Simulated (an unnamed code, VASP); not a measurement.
# SnO2 in two plane-wave programs, part 2 of 3

Wanted: the spread between two codes on one cell, functional and k mesh. The cell is taken from a series of runs on this material, whose earlier steps may have relaxed, scaled, displaced or heated it; both programs get it as it stands.

VASP 6.6.1 and the unnamed code.

So far: The starting structure; the unnamed code: zone-centre phonons, PBE, pair 1; VASP: zone-centre phonons, PBE, pair 1.

## 3. VASP: zone-centre phonons, PBE, pair 1 (continued)

Level of this step: PBE; plane waves and PAW (Sn_d, O) (VASP).

Numbers of over 12 decimals in the logs are rounded to 6 here.

Parts of OUTCAR (step 3):

```text
ion  position               nearest neighbor table
   1  0.334  0.668  0.348-   2 2.19   3 2.19   2 2.19   3 2.19   2 2.24   3 2.24
   2  0.666  0.333  0.391-   1 2.19   1 2.19   1 2.24
   3  0.666  0.333  0.306-   1 2.19   1 2.19   1 2.24

  LATTYP: Found a base centered orthorhombic cell.
 ALAT       =     3.1014260212
 B/A-ratio  =     1.8186533479
 C/A-ratio  =     9.2538077013

 Subroutine GETGRP returns: Found  4 space group operations
 (whereof  2 operations were pure point group operations)

The static configuration has the point symmetry C_1h.
 The point group associated with its full space group is C_2v.

 Found     43 irreducible k-points:

   k-points           NKPTS =     43   k-points in BZ     NKDIM =     43   number of bands    NBANDS=     19

   dimension x,y,z NGX =    28 NGY =   28 NGZ =  240
   dimension x,y,z NGXF=    56 NGYF=   56 NGZF=  480

   ENCUT  =  600.0 eV  44.10 Ry    6.64 a.u.   6.19  6.43 57.32*2*pi/ulx,y,z

   NELECT =      26.0000    total number of electrons

 k-points in reciprocal lattice and weights: Automatic mesh
   0.00000000  0.00000000  0.00000000       0.007
   0.08333333  0.00000000  0.00000000       0.028
   0.16666667  0.00000000  0.00000000       0.028
   0.25000000  0.00000000  0.00000000       0.028
   0.33333333  0.00000000  0.00000000       0.028
   0.41666667  0.00000000  0.00000000       0.028
   0.50000000  0.00000000  0.00000000       0.014
   0.00000000  0.08333333  0.00000000       0.014
   0.08333333  0.08333333  0.00000000       0.028
[...]
0.16666667  0.41666667  0.00000000       0.014
   0.00000000  0.50000000  0.00000000       0.007

 average (electrostatic) potential at core
       1-112.5125       2 -80.3046       3 -80.3046

  Total       -0.9350241     -3.6045091      0.0705202      0.0000000      0.0000000      0.0000000
  in kB       -5.9677238    -23.0055186      0.4500901      0.0000000      0.0000000      0.0000000
  external PRESSURE =      -9.5077174 kB  Pullay stress =       0.0000000 kB

  energy-cutoff  :      600.00
  volume of cell :      251.03
      direct lattice vectors                 reciprocal lattice vectors
     3.101426021  0.000000000  0.000000000     0.322432324  0.177291799  0.000000000
    -1.550713011  2.820209408  0.000000000     0.000000000  0.354583598  0.000000000
     0.000000000  0.000000000 28.700000000     0.000000000  0.000000000  0.034843206

 POSITION                                       TOTAL-FORCE (eV/Angst)
 -----------------------------------------------------------------------------------
      0.00000      1.88380     10.00000        -0.000000      0.019306     -0.000000
      1.55071      0.93824     11.22539         0.000000     -0.009653      0.060567
      1.55071      0.93824      8.77461         0.000000     -0.009653     -0.060567
 -----------------------------------------------------------------------------------
    total drift:                                0.000001      0.000949     -0.000088

 Eigenvectors and eigenvalues of the dynamical matrix
 ----------------------------------------------------

   1 f  =   18.392808 THz   115.565420 2PiTHz  613.518031 cm-1    76.066507 meV
             X         Y         Z           dx          dy          dz
      0.000000  1.883801 10.000000    -0.000000   -0.017271    0.000000
      1.550713  0.938239 11.225391     0.000000    0.023433   -0.706613
      1.550713  0.938239  8.774609     0.000000    0.023433    0.706613

   2 f  =   14.288368 THz    89.776461 2PiTHz  476.608641 cm-1    59.091914 meV
             X         Y         Z           dx          dy          dz
      0.000000  1.883801 10.000000    -0.000000    0.000000    0.460305
      1.550713  0.938239 11.225391     0.000000    0.030167   -0.627016
      1.550713  0.938239  8.774609     0.000000   -0.030167   -0.627016

   3 f  =    9.360329 THz    58.812680 2PiTHz  312.226957 cm-1    38.711192 meV
             X         Y         Z           dx          dy          dz
      0.000000  1.883801 10.000000    -0.460539    0.000000    0.000000
      1.550713  0.938239 11.225391     0.627656    0.000000    0.000000
      1.550713  0.938239  8.774609     0.627656    0.000000    0.000000

   4 f  =    8.444109 THz    53.055900 2PiTHz  281.665151 cm-1    34.922012 meV
             X         Y         Z           dx          dy          dz
      0.000000  1.883801 10.000000     0.000000    0.461093    0.000000
      1.550713  0.938239 11.225391    -0.000000   -0.626896   -0.026424
      1.550713  0.938239  8.774609    -0.000000   -0.626896    0.026424

   5 f  =    0.010808 THz     0.067908 2PiTHz    0.360513 cm-1     0.044698 meV
             X         Y         Z           dx          dy          dz
      0.000000  1.883801 10.000000    -0.000000    0.000000   -0.887503
      1.550713  0.938239 11.225391    -0.000000   -0.001371   -0.325833
      1.550713  0.938239  8.774609    -0.000000    0.001371   -0.325833

   6 f/i=    0.002653 THz     0.016669 2PiTHz    0.088491 cm-1     0.010971 meV
             X         Y         Z           dx          dy          dz
      0.000000  1.883801 10.000000     0.887639   -0.000000   -0.000000
      1.550713  0.938239 11.225391     0.325651   -0.000000   -0.000000
      1.550713  0.938239  8.774609     0.325651   -0.000000   -0.000000

   7 f/i=    0.006028 THz     0.037874 2PiTHz    0.201069 cm-1     0.024929 meV
             X         Y         Z           dx          dy          dz
      0.000000  1.883801 10.000000    -0.000000   -0.887184   -0.000000
      1.550713  0.938239 11.225391    -0.000000   -0.326270    0.000022
      1.550713  0.938239  8.774609    -0.000000   -0.326270   -0.000022

   8 f/i=    3.209280 THz    20.164502 2PiTHz  107.050062 cm-1    13.272510 meV
             X         Y         Z           dx          dy          dz
      0.000000  1.883801 10.000000     0.000000    0.000000    0.000000
      1.550713  0.938239 11.225391     0.707107    0.000000    0.000000
      1.550713  0.938239  8.774609    -0.707107    0.000000    0.000000

   9 f/i=    5.606418 THz    35.226165 2PiTHz  187.009985 cm-1    23.186273 meV
             X         Y         Z           dx          dy          dz
      0.000000  1.883801 10.000000     0.000000   -0.000000    0.021378
      1.550713  0.938239 11.225391     0.000000   -0.706462   -0.026142
      1.550713  0.938239  8.774609    -0.000000    0.706462   -0.026142

 ELASTIC MODULI CONTR FROM IONIC RELAXATION (kBar)
 Direction    XX          YY          ZZ          XY          YZ          ZX
 --------------------------------------------------------------------------------
 XX          -8.5289     -5.6549    -41.6191     -0.0000     -0.0000     -0.0000
 YY          -5.6549     -3.9052    -21.7506     -0.0000     -0.0000     -0.0000
 ZZ         -41.6191    -21.7506   -422.1033     -0.0000     -0.0000      0.0000
 XY          -0.0000     -0.0000     -0.0000     -2.9523     -0.0000     -0.0000
 YZ          -0.0000     -0.0000     -0.0000     -0.0000     -0.5734     -0.0000
 ZX          -0.0000     -0.0000      0.0000     -0.0000     -0.0000      0.0000
 --------------------------------------------------------------------------------
```

## 4. Differences

Known differences besides the potentials themselves: fixed occupations in the unnamed code, narrow Gaussian smearing in VASP; the unnamed code cuts the interaction across the vacuum, VASP repeats the sheet without a dipole correction; the cutoff is 420 eV in the unnamed code and 600 eV in VASP. Total energies have different zeros and are not compared.

The two programs side by side:

```
                                              quantity  unnamed   VASP  difference
optical mode 1 (imaginary, printed as negative) (cm⁻¹)  -194.0  -187.0        -7.0
optical mode 2 (imaginary, printed as negative) (cm⁻¹)  -119.4  -107.1       -12.4
                                 optical mode 3 (cm⁻¹)   275.9   281.7     -2.04 %
                                 optical mode 4 (cm⁻¹)   306.8   312.2     -1.75 %
                                 optical mode 5 (cm⁻¹)   477.7   476.6     +0.23 %
                                 optical mode 6 (cm⁻¹)   612.8   613.5     -0.11 %
```

Modes are paired by rising frequency, not by their patterns, so a pair may set unlike modes beside each other; they are those without the splitting of longitudinal modes. Where the cell holds vacuum, a pressure given here is an average over it and none of the material.

## 5. The unnamed code: zone-centre phonons, PBE, pair 2

Second derivatives magnify differences that forces hide, and they need a tight electronic threshold.

The cell is taken from a series of runs on this material, whose earlier steps may have relaxed, scaled, displaced or heated it; both programs get it as it stands.

File input.yaml:

```yaml
crystal:
  lattice:
    - [3.1944688019, 0.0, 0.0]
    - [-1.5972344009, 2.7664911341, 0.0]
    - [0.0, 0.0, 28.7]
  atoms:
    - { symbol: Sn, position: [0.3333333333, 0.6666666667, 0.3484320557] }
    - { symbol: O, position: [0.6666666667, 0.3333333333, 0.3910790761] }
    - { symbol: O, position: [0.6666666667, 0.3333333333, 0.3057850353] }
  periodic: [true, true, false]
kpoints:
  mp_grid: { grid: [12, 12, 1] }
hamiltonian:
  xc: pbe
  pseudopotentials: { kind: paw, paw: { folder: soft_1 } }
scf:
  occupations: { method: fixed }
output:
  eigenvalues: true
phonons:
  method: dfpt
```

The run is started by

```bash
$ dft run input.yaml --threads 4 --pin off --max-ram 16384MiB --backend cpu --events-out ev --progress --plain --runs-dir out
```

What it wrote:

```text
[...]
Crystal: 3 atoms, lattice volume = 253.635 Å³
Basis set: ecut = 420 eV, 5027 PW (Γ), exchange–correlation on 48×48×384 points (8 copies of the dense FFT grid, shifted against one another)
Bands: 17, of which v1, the nominal top of the filled ones, is band 13 counted from 1 (12 counted from 0)
Symmetry: 12 space group operations
[...]
k-point 2: bands = [... 9 lower, -10.1369, -10.0062, -9.2357, -8.6803, -6.8386, -2.0506, -0.6127, 0.1532]
  k-point 42: bands = [... 9 lower, -11.3939, -11.2785, -9.8500, -8.3037, -4.6932, -3.2346, 0.6282, 0.7830]
[...]
ASR residual: 1.093e-4 → 0.000e0 eV/Å²; symmetrization residual: 1.751e-5 eV/Å²
[...]
ASR residual per site (eV/Å²): 1.09e-4 3.23e-5 1.18e-5
  Γ frequencies (cm⁻¹): -172.55 -172.55 0.00 0.00 0.00 285.42 285.42 470.38 611.50
[...]
[key lines of the parts left out:]
SCF converged after 10 iterations
Free energy (F): -7157.064506 eV
Fermi energy:    -8.244452 eV
```

The job ended after 35 s (4 threads of Arm Neoverse V1, shared host; peak memory 0.99 GiB).

## 6. VASP: zone-centre phonons, PBE, pair 2

The same cell, functional and mesh now go to VASP, with its own data sets.

File INCAR:

```
SYSTEM = SnO2
PREC = Accurate
ENCUT = 600
EDIFF = 1E-08
NELM = 120
ISMEAR = 0
SIGMA = 0.01
LREAL = .FALSE.
ALGO = Normal
GGA = PE
NBANDS = 19
LORBIT = 11
LWAVE = .FALSE.
LCHARG = .FALSE.
ISIF = 2
IBRION = 8
LASPH = .TRUE.
GGA_COMPAT = .FALSE.
EFERMI = MIDGAP
NELMDL = -8
KPAR = 2
```

File POSCAR:

```
SnO2
1.0
    3.1944688019      0.0000000000      0.0000000000
   -1.5972344009      2.7664911341      0.0000000000
    0.0000000000      0.0000000000     28.7000000000
Sn O
1 2
Direct
    0.3333333333      0.6666666667      0.3484320557
    0.6666666666      0.3333333334      0.3910790761
    0.6666666666      0.3333333334      0.3057850353
```

File KPOINTS:

```
Automatic mesh
0
Gamma
12 12 1
0 0 0
```

PAW data sets: Sn_d and O (PBE family, release 64).

The run is started by

```bash
$ mpirun -np 2 vasp_std
```

What it wrote:

```text
[... set-up lines as in an earlier step ...]
 entering main loop
       N       E                     dE             d eps       ncg     rms          rms(c)
DAV:   1     0.239971777109E+03    0.23997E+03   -0.12211E+04   818   0.124E+03
DAV:   2     0.163889526876E+02   -0.22358E+03   -0.21619E+03  1021   0.276E+02
DAV:   3    -0.186213562482E+02   -0.35010E+02   -0.34667E+02   853   0.130E+02
DAV:   4    -0.196781965744E+02   -0.10568E+01   -0.10560E+01  1014   0.278E+01
[...]
DAV:  26    -0.166555839533E+02   -0.37606E-07   -0.83201E-11   767   0.123E-04    0.104E-05
DAV:  27    -0.166555839873E+02   -0.34019E-07   -0.57540E-11   689   0.747E-05    0.618E-06
DAV:  28    -0.166555839936E+02   -0.63069E-08    0.10875E-10   705   0.490E-05
   1 F= -.16655584E+02 E0= -.16655584E+02  d E =-.125021E-74
 Linear response reoptimize wavefunctions to high precision
DAV:   1    -0.166555839978E+02   -0.41600E-08    0.12423E-10   683   0.353E-05
DAV:   2    -0.166555839978E+02   -0.27285E-10    0.14371E-10   589   0.129E-05
 Linear response DOF=           4
 Linear response progress:
[...]
RMM:  13    -0.357967976689E+00    0.20331E-07    0.18575E-08  6107   0.548E-05    0.129E-06
RMM:  14    -0.357968001276E+00   -0.24587E-07    0.30412E-09  5610   0.304E-05    0.753E-07
RMM:  15    -0.357967993979E+00    0.72973E-08    0.42846E-09  4708   0.224E-05    0.295E-07
 first order change of Fermi-energy  -0.93117E-04
 force on displaced ion       2 direction 1 :  -1.176  -0.001  -0.001
 Linear response progress:
  Degree of freedom:   4/  4
       N       E                     dE             d eps       ncg     rms          rms(c)
RMM:   1    -0.409163403504E+00   -0.40916E+00    0.21780E-01  1442   0.388E+00
RMM:   2    -0.398141165639E+00    0.11022E-01   -0.12308E-02  1270   0.787E-01    0.206E-01
RMM:   3    -0.398586338766E+00   -0.44517E-03   -0.23534E-03  1305   0.328E-01    0.883E-02
RMM:   4    -0.398926818645E+00   -0.34048E-03   -0.27394E-04  1318   0.129E-01    0.822E-02
[...]
RMM:  18    -0.399298719327E+00    0.74580E-07    0.25260E-08  1450   0.760E-05    0.309E-06
RMM:  19    -0.399298701395E+00    0.17932E-07   -0.83172E-08  1519   0.341E-05    0.813E-07
RMM:  20    -0.399298699078E+00    0.23169E-08    0.97338E-09  1393   0.230E-05    0.504E-07
 first order change of Fermi-energy  -0.84171E+00
 force on displaced ion       2 direction 3 :   0.000  -0.000 -16.130
 Linear response finished
```

Parts of OUTCAR (step 6):

```text
  Total       -2.7935063     -2.7935063      0.0649735     -0.0000000      0.0000000      0.0000000
  in kB      -17.6461681    -17.6461681      0.4104280     -0.0000000      0.0000000      0.0000000
  external PRESSURE =     -11.6273027 kB  Pullay stress =       0.0000000 kB

 POSITION                                       TOTAL-FORCE (eV/Angst)
 -----------------------------------------------------------------------------------
     -0.00000      1.84433     10.00000        -0.000000     -0.000000      0.000000
      1.59723      0.92216     11.22397         0.000000      0.000000      0.058273
      1.59723      0.92216      8.77603         0.000000      0.000000     -0.058273
 -----------------------------------------------------------------------------------
    total drift:                                0.000000     -0.000000     -0.000066

[... 2 further parts left out ...]
```

## 7. Side by side

Both answers:

```csv
quantity,unnamed code,VASP,difference
"optical mode 1 to 2 (imaginary, printed as negative) (cm⁻¹)",-172.6,-163.8,-8.8
optical mode 3 to 4 (cm⁻¹),285.4,291.1,-1.97 %
optical mode 5 (cm⁻¹),470.4,469.5,+0.20 %
optical mode 6 (cm⁻¹),611.5,612.1,-0.10 %
```

Modes are paired by rising frequency, not by their patterns, so a pair may set unlike modes beside each other; they are those without the splitting of longitudinal modes. Where the cell holds vacuum, a pressure given here is an average over it and none of the material.

(Part 2 of 3 ends here.)

[Lines on the potential files, build, host, timing and source positions are cut from VASP's logs without a mark.]

[Logs are printed without paths, hosts, clocks, repeated set-up lines and the standing remarks that a program may print on its own settings, such as how far it seeks lower states.]

[Hosts, paths, dates, database ids (printed as entryN), source tags and the programs' standing remarks are cut or masked in the printed files.]

[VASP runs that did not converge can be left out without a line of their own.]
